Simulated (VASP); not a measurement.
Input:

```
CELL_PARAMETERS angstrom
      5.42247     0.00000     0.00000
      0.00000     3.83427     0.00000
      0.00000     0.00000    30.37164
ATOMIC_POSITIONS crystal
  Cu 0.92647 0.00000 0.69953
  Cu 0.65518 0.50000 0.66061
  Cu 0.95479 0.00000 0.61464
  Cu 0.44614 0.50000 0.52081
  Cu 0.94614 0.00000 0.47919
  Cu 0.45479 0.50000 0.38536
  Cu 0.15518 0.00000 0.33939
  Cu 0.42647 0.50000 0.30047
  Cl 0.28625 0.00000 0.66049
  Cl 0.76252 0.50000 0.73131
  Cl 0.22693 0.00000 0.53494
  Cl 0.74172 0.50000 0.58899
  Cl 0.24172 0.00000 0.41101
  Cl 0.72693 0.50000 0.46506
  Cl 0.26252 0.00000 0.26869
  Cl 0.78625 0.50000 0.33951
```

Calculation: PBE GGA, VASP's PBE PAW potentials (set 64) (plane waves; VASP). Numerical set-up: PREC = Normal, 400 eV cut-off, 4×5×1 Γ-centred mesh, Gaussian smearing of 0.050 eV, potentials Cu Cl.

What does the run give for the energy per atom (σ→0), band gap (on the k-mesh) with the smallest direct gap where there is one?

| Item | Value |
|---|---|
| band gap (on the k-mesh) | 0.88 eV |
| smallest direct gap (on the k-mesh) | 0.88 eV |
| energy per atom (σ→0) | -3195 meV/atom |

Only differences to runs with the same potentials and settings are physical.

The cell is a thin slab with vacuum, built from CuCl (zinc blende): (110) face.
